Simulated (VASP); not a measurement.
VASP runs on NbO$_{2}$ (space group P4_2/mnm) share one base input (LDA (Ceperley-Alder, Perdew-Zunger), plane waves, VASP's LDA PAW potentials (set 64)) and change the settings named in each case.

### POSCAR
```
NbO2
9.954660
  0.5000000000   0.0000000000   0.0000000000
  0.0000000000   0.5000000000   0.0000000000
  0.0000000000   0.0000000000   0.2941104970
Nb O
2 4
Cartesian
  0.2500000000   0.2500000000   0.1470552485
  0.0000000000   0.0000000000   0.0000000000
  0.3559150000   0.3559150000   0.0000000000
  0.1440850000   0.1440850000   0.0000000000
  0.3940850000   0.1059150000   0.1470552485
  0.1059150000   0.3940850000   0.1470552485
```

INCAR:
```
# general
SYSTEM  = NbO2
PREC    = Accurate
ENCUT   = 400
LREAL   = F
LASPH   = T

# electronic loop
EDIFF   = 1E-6
NELM    = 100
ALGO    = Normal
LMAXMIX = 4

# smearing
ISMEAR  = 0
SIGMA   = 0.136

# ions
ISIF    = 2

# output
LWAVE   = F
LCHARG  = F
```

**KPOINTS**
```
Automatic
0
G
  6 6 11
```

POTCAR, in this order: Nb_sv O (LDA.64 set). Program: vasp_std.

```json
[
 {"change": "base run", "E(σ→0) (eV/atom)": "-10.1873", "pressure (GPa)": "-19.47", "−TS (eV)": "-0.0265"},
 {"change": "GGA = PS, POTCAR Nb_sv O (PBE.64 set)", "E(σ→0) (eV/atom)": "-9.7197", "pressure (GPa)": "[?]", "−TS (eV)": "[?]"},
 {"change": "GGA_COMPAT = .FALSE., LNONCOLLINEAR = .TRUE., LSORBIT = .TRUE., MAGMOM = 0.0 0.0 0.0 0.0 0.0 0.0 0.0 0.0 0.0 0.0 0.0 0.0 0.0 0.0 0.0 0.0 0.0 0.0, program vasp_ncl", "E(σ→0) (eV/atom)": "-10.2159", "pressure (GPa)": "-19.45", "−TS (eV)": "-0.0266"},
 {"change": "KPOINTS 1×1×2 Γ-centred mesh", "E(σ→0) (eV/atom)": "-10.2789", "pressure (GPa)": "-21.88", "−TS (eV)": "0.0000"},
 {"change": "LDAU = .TRUE., LDAUJ = 0 0, LDAUL = 2 -1, LDAUTYPE = 2, LDAUU = 5.0 0", "E(σ→0) (eV/atom)": "-8.8923", "pressure (GPa)": "[?]", "−TS (eV)": "[?]"}
]
```

Question: Fill in the missing entries.

Answer: 
- GGA = PS, POTCAR Nb_sv O (PBE.64 set), pressure (GPa): -15.13
- GGA = PS, POTCAR Nb_sv O (PBE.64 set), −TS (eV): -0.0262
- LDAU = .TRUE., LDAUJ = 0 0, LDAUL = 2 -1, LDAUTYPE = 2, LDAUU = 5.0 0, pressure (GPa): -12.10
- LDAU = .TRUE., LDAUJ = 0 0, LDAUL = 2 -1, LDAUTYPE = 2, LDAUU = 5.0 0, −TS (eV): -0.0152

Energies of different potentials or functionals have different zeros.  At 400 eV the pressure can carry a Pulay error.

Left out are runs that ran out of time, are held back, or changed the cell or the kind of run, fixed moments of cells without a moment, rows past the twelfth, gaps on odd meshes, pressures of charged cells and columns that move by less than the noise.

The structure comes from a computed database's NbO2 entry (P4_2/mnm); this is the undistorted rutile form that NbO2 takes at high temperature, while at room temperature the Nb atoms pair up. The cell was not relaxed at this level. No run allows a magnetic moment to form: spin polarisation is off, or the moments start at zero with spin-orbit coupling. With U on Nb's d shell, a magnetic state may lie lower and was not tried.
